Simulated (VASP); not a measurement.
Computed with optB88-vdW, VASP's PBE PAW potentials (set 64) (plane waves; VASP).

The input files of a VASP run:

**KPOINTS**
```
Automatic mesh
0
Gamma
8 8 8
0 0 0
```

**POSCAR**
```
Sr
1
    0.0000000000     2.9864291031     2.9864291031
    2.9864291031     0.0000000000     2.9864291031
    2.9864291031     2.9864291031     0.0000000000
Sr
1
Direct
  0.0000000000   1.0000000000   1.0000000000
```

### INCAR
```
! general
SYSTEM    =  Sr
PREC      =  Accurate
ENCUT     =  520
LREAL     =  F
LASPH     =  T

! electronic loop
EDIFF     =  1E-7
NELM      =  100
ALGO      =  Normal
LMAXMIX   =  4

! smearing
ISMEAR    =  0
SIGMA     =  0.05

! functional
GGA       =  BO
LUSE_VDW  =  T
AGGAC     =  0.0
PARAM1    =  0.1833333333
PARAM2    =  0.22

! ions
ISIF      =  2

! output
LWAVE     =  F
LCHARG    =  F
```

POTCAR, in this order: Sr_sv (PBE.64 set). Program: vasp_std.

The run wrote:

### OUTCAR
```
 ion  position               nearest neighbor table
   1  0.000  0.000  0.000-
  LATTYP: Found a face centered cubic cell.
 ALAT       =     5.9728582062
 Subroutine PRICEL returns:
 Original cell was already a primitive cell.
 Subroutine GETGRP returns: Found 48 space group operations
The static configuration has the point symmetry O_h .
The dynamic configuration has the point symmetry O_h .
 Subroutine INISYM returns: Found 48 space group operations
 Subroutine IBZKPT returns following result:
 Found     29 irreducible k-points:

 Following reciprocal coordinates:
            Coordinates               Weight
  0.000000  0.000000  0.000000      1.000000
  0.125000  0.000000  0.000000      8.000000
  0.250000  0.000000  0.000000      8.000000
  0.375000  0.000000  0.000000      8.000000
  0.500000  0.000000  0.000000      4.000000
  0.125000  0.125000  0.000000      6.000000
  0.250000  0.125000  0.000000     24.000000
  0.375000  0.125000  0.000000     24.000000
  0.500000  0.125000  0.000000     24.000000
 -0.375000  0.125000  0.000000     24.000000
 -0.250000  0.125000  0.000000     24.000000
 -0.125000  0.125000  0.000000     12.000000
  0.250000  0.250000  0.000000      6.000000
  0.375000  0.250000  0.000000     24.000000
  0.500000  0.250000  0.000000     24.000000
 -0.375000  0.250000  0.000000     24.000000
 -0.250000  0.250000  0.000000     12.000000
  0.375000  0.375000  0.000000      6.000000
  0.500000  0.375000  0.000000     24.000000
 -0.375000  0.375000  0.000000     12.000000
  0.500000  0.500000  0.000000      3.000000
  0.375000  0.250000  0.125000     24.000000
  0.500000  0.250000  0.125000     48.000000
 -0.375000  0.250000  0.125000     24.000000
  0.500000  0.375000  0.125000     24.000000
...
```

**OSZICAR**
```
       N       E                     dE             d eps       ncg     rms          rms(c)
DAV:   1     0.413284712421E+02    0.41328E+02   -0.49231E+03   522   0.958E+02
DAV:   2     0.230403525428E+01   -0.39024E+02   -0.38735E+02   577   0.169E+02
DAV:   3     0.815451573280E+00   -0.14886E+01   -0.14834E+01   766   0.277E+01
DAV:   4     0.716109213598E+00   -0.99342E-01   -0.99269E-01   804   0.555E+00
DAV:   5     0.714932797846E+00   -0.11764E-02   -0.11762E-02   774   0.581E-01    0.119E+01
DAV:   6     0.715053437594E+00    0.12064E-03   -0.63266E-03   678   0.916E-01    0.668E+00
DAV:   7     0.713332560455E+00   -0.17209E-02   -0.10727E-02   561   0.115E+00    0.264E-01
DAV:   8     0.712947862814E+00   -0.38470E-03   -0.16787E-03   830   0.261E-01    0.101E-01
DAV:   9     0.712897473802E+00   -0.50389E-04   -0.36495E-05   727   0.533E-02    0.322E-02
DAV:  10     0.712846024379E+00   -0.51449E-04   -0.10160E-04   559   0.534E-02    0.229E-02
DAV:  11     0.712845816282E+00   -0.20810E-06   -0.85771E-07   826   0.529E-03    0.105E-02
DAV:  12     0.712845511401E+00   -0.30488E-06   -0.11105E-06   728   0.614E-03    0.144E-03
DAV:  13     0.712845532731E+00    0.21330E-07   -0.25634E-08   338   0.138E-03
   1 F= 0.71284553E+00 E0= 0.71338610E+00  d E =-.108113E-02
```

File OUTCAR:
```
------------------------ aborting loop because EDIFF is reached ----------------------------------------
  FORCE on cell =-STRESS in cart. coord.  units (eV):
  Direction    XX          YY          ZZ          XY          YZ          ZX
  --------------------------------------------------------------------------------------
  Total       -0.1135404     -0.1135404     -0.1135404      0.0000000     -0.0000000      0.0000000
  in kB       -3.4148722     -3.4148722     -3.4148722      0.0000000     -0.0000000      0.0000000
  external PRESSURE =      -3.4148722 kB  Pullay stress =       0.0000000 kB
  volume of cell :       53.27
      direct lattice vectors                 reciprocal lattice vectors
     0.000000000  2.986429103  2.986429103    -0.167424031  0.167424031  0.167424031
     2.986429103  0.000000000  2.986429103     0.167424031 -0.167424031  0.167424031
     2.986429103  2.986429103  0.000000000     0.167424031  0.167424031 -0.167424031
 POSITION                                       TOTAL-FORCE (eV/Angst)
 -----------------------------------------------------------------------------------
      0.00000      0.00000      0.00000         0.000000      0.000000      0.000000
 -----------------------------------------------------------------------------------
    total drift:                                0.000000      0.000000      0.000000
  FREE ENERGIE OF THE ION-ELECTRON SYSTEM (eV)
  ---------------------------------------------------
  free  energy   TOTEN  =         0.7128455327 eV

  energy  without entropy=        0.7139266590  energy(sigma->0) =        0.71338610
```
(Selected blocks of OUTCAR.)

File OUTCAR:
```
 val. band max:        1.4782429320   @ k =  -0.3750   0.3750   0.0000

 cond. band min:       1.6436745612   @ k =  -0.2500   0.5000   0.2500


 Fermi energy:         1.6363341577

 k-point     1 :       0.0000    0.0000    0.0000
  band No.  band energies     occupation
      1     -35.0234      2.00000
      2     -16.8901      2.00000
      3     -16.8901      2.00000
      4     -16.8901      2.00000
      5      -2.0786      2.00000
      6       3.9165      0.00000
      7       3.9165      0.00000
      8       3.9165      0.00000
      9       5.3923      0.00000

 k-point     2 :       0.1250    0.0000    0.0000
  band No.  band energies     occupation
      1     -35.0210      2.00000
      2     -16.9230      2.00000
      3     -16.8945      2.00000
      4     -16.8945      2.00000
      5      -1.8207      2.00000
      6       3.5604      0.00000
      7       4.0264      0.00000
      8       4.0264      0.00000
      9       5.2593      0.00000

 k-point     3 :       0.2500    0.0000    0.0000
  band No.  band energies     occupation
      1     -35.0153      2.00000
      2     -17.0013      2.00000
      3     -16.9050      2.00000
      4     -16.9050      2.00000
      5      -1.1078      2.00000
      6       2.8631      0.00000
      7       4.0692      0.00000
      8       4.0692      0.00000
      9       5.3494      0.00000

 k-point     4 :       0.3750    0.0000    0.0000
  band No.  band energies     occupation
      1     -35.0096      2.00000
      2     -17.0778      2.00000
      3     -16.9156      2.00000
      4     -16.9156      2.00000
      5      -0.1502      2.00000
      6       2.1866      0.00000
      7       3.8578      0.00000
      8       3.8578      0.00000
      9       6.0056      0.00000

 k-point     5 :       0.5000    0.0000    0.0000
  band No.  band energies     occupation
      1     -35.0072      2.00000
      2     -17.1090      2.00000
      3     -16.9199      2.00000
...
```

The crystal is Sr in the fcc structure, a metal: the distance between the printed band edges reflects the finite k-mesh and isn't a band gap. This cell is one point of a volume scan, at 1.03 of the reference volume.
